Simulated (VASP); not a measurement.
# Li2GeS3 in VASP: further runs, part 3 of 3

VASP 6.6.1. The steps go on from the part before.

## 5. Single point, PBE+D3(BJ)

Input file INCAR:

```
SYSTEM = Li2GeS3
PREC = Accurate
ENCUT = 520
EDIFF = 1E-6
ISMEAR = -1
SIGMA = 0.062
LREAL = Auto
LASPH = .True.
NELM = 100
ALGO = Normal
ISIF = 2
LWAVE = .False.
LCHARG = .False.
GGA = PE
IVDW = 12
NBANDS = 94
ISYM = 0
```

Input file KPOINTS:

```
Automatic mesh
0
Gamma
  1 1 1
  0.25 0.25 0.25
```

Input file POSCAR:

```
Li2GeS3
1.0
    8.1492130000      0.2608840000     -0.3825630000
    0.2608840000      8.1074400000     -0.0781450000
   -0.3825630000     -0.0781450000      8.2274370000
Ge S Li
4 12 8
Direct
    0.3942798608      0.4740697754      0.4457299483
    0.1562054592      0.3055544588      0.2489467841
    0.8519171762      0.3988356651      0.3069778600
    0.3306833791      0.3783391254      0.8676660224
    0.6288291338      0.4099225886      0.0921908196
    0.1492353677      0.3341897066      0.5905446842
    0.9403301026      0.6727761325      0.3024020234
    0.7800866008     -0.0175244016      0.7552508547
    0.0817743793      0.3435386265      0.9635604232
    0.5399115987      0.0186325874      0.8165702447
    0.2097626734      0.6290145693      0.2722964370
    0.7045361339      0.4044146138      0.5189637352
    0.0963608851      0.0882117845      0.5214890639
    0.9175268818      0.8394223724      0.9631403434
    0.6080654969      0.8955400297      0.3024712722
    0.3170041202      0.6115423610      0.7190389942
    0.6732876029      0.6881801951      0.1322874629
    0.7429253821      0.7307710872      0.5003402481
    0.1545895045      0.6791170903      0.9570412790
    0.9040635648      0.9732343706      0.2955273519
    0.5245495226      0.1030141786      0.0950393521
    0.4376484849      0.9992763335      0.5190019160
    0.7539309509      0.4049464103      0.8655095899
    0.0612974993      0.0831699354      0.8311574394
```

Potentials or basis: VASP PAW PBE potentials, release 64 (Ge_d, S, Li_sv).

Started as:

```sh
> cat potpaw_PBE.64/Ge_d/POTCAR potpaw_PBE.64/S/POTCAR potpaw_PBE.64/Li_sv/POTCAR > POTCAR
> mpirun -np 1 vasp_std > vasp.out
```

OUTCAR:

```text
SYSTEM = Li2GeS3
   PREC = Accurate
   ENCUT = 520
   EDIFF = 1E-6
   ISMEAR = -1
   LREAL = Auto
   LASPH = .True.
   NELM = 100
   ISIF = 2
   GGA = PE
   IVDW = 12
   ISYM = 0
 IVDW          = 12

 ion  position               nearest neighbor table
   1  0.394  0.474  0.446-  11 2.31  12 2.58  16 2.60   6 2.74   2 2.82
   2  0.156  0.306  0.249-   9 2.39   3 2.63  11 2.69   1 2.82   6 2.82
   3  0.852  0.399  0.307-  12 2.21   7 2.38   5 2.42   2 2.63
   4  0.331  0.378  0.868-  16 2.27   9 2.28   6 2.63
   5  0.629  0.410  0.092-  23 2.21  17 2.32   3 2.42  21 2.68
   6  0.149  0.334  0.591-  13 2.12   4 2.63   1 2.74   2 2.82
   7  0.940  0.673  0.302-  11 2.24   3 2.38  18 2.42  20 2.44  17 2.48
   8  0.780  0.982  0.755-  10 2.07  14 2.26  24 2.51
   9  0.082  0.344  0.964-   4 2.28  24 2.37   2 2.39
  10  0.540  0.019  0.817-   8 2.07  21 2.39  22 2.52
  11  0.210  0.629  0.272-   7 2.24   1 2.31  19 2.63   2 2.69
  12  0.705  0.404  0.519-   3 2.21   1 2.58  18 2.70
  13  0.096  0.088  0.521-   6 2.12  20 2.52  24 2.59
  14  0.918  0.839  0.963-   8 2.26  19 2.26  24 2.66
  15  0.608  0.896  0.302-  17 2.24  18 2.28  21 2.44  22 2.46  20 2.54
  16  0.317  0.612  0.719-   4 2.27  19 2.50   1 2.60
  17  0.673  0.688  0.132-  15 2.24   5 2.32   7 2.48
  18  0.743  0.731  0.500-  15 2.28   7 2.42  12 2.70
  19  0.155  0.679  0.957-  14 2.26  16 2.50  11 2.63
  20  0.904  0.973  0.296-   7 2.44  13 2.52  15 2.54
  21  0.525  0.103  0.095-  10 2.39  15 2.44   5 2.68
  22  0.438  0.999  0.519-  15 2.46  10 2.52
  23  0.754  0.405  0.866-   5 2.21
  24  0.061  0.083  0.831-   9 2.37   8 2.51  13 2.59  14 2.66

IMPORTANT INFORMATION: All symmetrisations will be switched off!
NOSYMM: (Re-)initialisation of all symmetry stuff for point group C_1.

----------------------------------------------------------------------------------------

                                     Primitive cell

  volume of cell :     541.7999

  direct lattice vectors                    reciprocal lattice vectors
     8.149213000  0.260884000 -0.382563000     0.123103270 -0.003906444  0.005687006
     0.260884000  8.107440000 -0.078145000    -0.003906444  0.123478753  0.000991170
    -0.382563000 -0.078145000  8.227437000     0.005687006  0.000991170  0.121818386
[... 133 lines left out ...]
   LEPSILON=     F    determine dielectric tensor
   LRPA    =     F    only Hartree local field effects (RPA)
 non-spin polarized calculation
  energy-cutoff  :      520.00
  volume of cell :      541.80
 maximum number of plane-waves:     14581
 NGX is ok and might be reduce to    60
   NGX = 31   NGY = 31   NGZ = 31

 number of electron     152.0000013 magnetization

 Free energy of the ion-electron system (eV)
  ---------------------------------------------------
  ext. energy  EPLUGINS =         0.00000000
  ---------------------------------------------------
  free energy    TOTEN  =       -95.17967555 eV

  energy without entropy =      -95.17929079  energy(sigma->0) =      -95.17948317

 E-fermi :   2.7131     XC(G=0):  -8.1013

 val. band max:        2.1665892946   @ k =   0.2500   0.2500   0.2500
 cond. band min:       3.2675316483   @ k =   0.2500   0.2500   0.2500
 fundamental gap:      1.1009423537
 Fermi energy:         2.7131235046

 k-point     1 :       0.2500    0.2500    0.2500
  band No.  band energies     occupation
      1     -43.9309      2.00000
      2     -43.8390      2.00000
      3     -43.7785      2.00000
      4     -43.6873      2.00000
      5     -43.6400      2.00000
      6     -43.5273      2.00000
[... 80 lines left out ...]
     87       5.7056      0.00000
     88       5.9439      0.00000
 [bands above 88 left out]

------------------------ aborting loop because EDIFF is reached ----------------------------------------

 Edisp (eV)   -5.24705

 E8    (eV) :    -2.0471

  FORCE on cell =-STRESS in cart. coord.  units (eV):
  Direction    XX          YY          ZZ          XY          YZ          ZX
  --------------------------------------------------------------------------------------
  -------------------------------------------------------------------------------------
  Total      -2.72211    -2.80946    -6.93472    -3.56557    -0.58421    -0.58663
  in kB      -8.04965    -8.30798   -20.50691   -10.54388    -1.72758    -1.73475
  external pressure =      -12.29 kB  Pullay stress =        0.00 kB

 VOLUME and BASIS-vectors are now :
 -----------------------------------------------------------------------------
  energy-cutoff  :      520.00
  volume of cell :      541.80
      direct lattice vectors                 reciprocal lattice vectors
     8.149213000  0.260884000 -0.382563000     0.123103270 -0.003906444  0.005687006
     0.260884000  8.107440000 -0.078145000    -0.003906444  0.123478753  0.000991170
    -0.382563000 -0.078145000  8.227437000     0.005687006  0.000991170  0.121818386

 POSITION                                       TOTAL-FORCE (eV/Angst)
 -----------------------------------------------------------------------------------
      3.16623      3.91152      3.47933         0.253707     -0.601116      1.032216
      1.25743      2.49856      1.96456         0.237876      0.039664      0.189573
      6.92907      3.43180      2.16856        -0.138564      0.156617     -0.547849
      2.46157      3.08583      6.98259         1.240467     -1.060792     -0.943800
      5.19614      3.48027      0.48589        -0.028842     -0.534582      0.847862
      1.07741      2.70221      4.77546         0.148058     -0.487987     -0.262269
[... 16 lines left out ...]
      5.91848      3.41213      6.80086         0.601231     -0.140740     -0.820431
      0.20325      0.62534      6.80835        -0.232549     -0.232939     -0.183964
 -----------------------------------------------------------------------------------
    total drift:                                0.002713      0.000468     -0.004901

  FREE ENERGIE OF THE ION-ELECTRON SYSTEM (eV)
  ---------------------------------------------------
  free  energy   TOTEN  =      -100.4267239805 eV

  energy  without entropy=     -100.4263392196  energy(sigma->0) =     -100.42653160
```

It took 68 s on 1 thread of Intel Xeon 6975P-C (Granite Rapids), shared host; peak memory 0.53 GiB.

Results:

* Free energy: -100.4267 eV
* Largest force: 1.885 eV/Å
* Dispersion energy per atom: -0.219 eV

Forces on the atoms (eV/Å):
```
Ge   0.254 -0.601  1.032
Ge   0.238  0.040  0.190
Ge  -0.139  0.157 -0.548
Ge   1.240 -1.061 -0.944
S   -0.029 -0.535  0.848
S    0.148 -0.488 -0.262
S    0.432  0.235 -0.079
S    0.389 -0.773  0.621
S   -1.655  0.219  0.422
S    0.035 -0.010 -0.476
S   -1.021  0.409 -0.491
S    0.276  0.334  1.088
S    0.465 -0.236  0.219
S   -0.824  1.034 -0.600
S   -0.416  0.718  0.349
S    0.288  1.004 -0.329
Li   0.048  0.249 -0.548
Li  -0.043 -0.085  0.577
Li   0.084 -0.212 -0.133
Li  -0.399 -0.043 -0.116
Li   0.405  0.069  0.189
Li  -0.145 -0.051 -0.004
Li   0.601 -0.141 -0.820
Li  -0.233 -0.233 -0.184
```

Levels at points of the mesh, in eV from the Fermi level:
```
           k point  band 73  band 74  band 75  band 76  band 77  band 78  band 79  band 80
(0.25, 0.25, 0.25)    -1.37    -1.10    -0.75    -0.55     0.55     0.66     1.22     1.42
```

Caveat: the k points lie up to 0.78 Å⁻¹ apart; the cutoff is under 1.25 times the usual one of these potentials, so pressure, stress and relaxed cells hold a basis-set (Pulay) error; the atoms stand as in a frame of molecular dynamics.

## 6. Summary

```csv
cell,smearing,largest force (eV/Å)
"as given, atomic positions A",fermi-dirac 0.112 eV,1.97
"as given, atomic positions B",fermi-dirac 0.112 eV,2.17
"as given, atomic positions C",fermi-dirac 0.062 eV,1.63
"as given, atomic positions D",fermi-dirac 0.062 eV,1.89
```

Alike in all rows: task single point; level PBE+D3(BJ); potentials or basis VASP PAW PBE potentials, release 64 (Ge_d, S, Li_sv); no spin polarisation; k mesh 1 × 1 × 1, shifted; cutoff (eV) 520.

Caveats: all runs use coarse meshes; the cutoff is under 1.25 times the usual one of these potentials, so pressure, stress and relaxed cells hold a basis-set (Pulay) error; the atoms stand as in a frame of molecular dynamics.

Absolute energies hang on the potentials; compare differences alone.
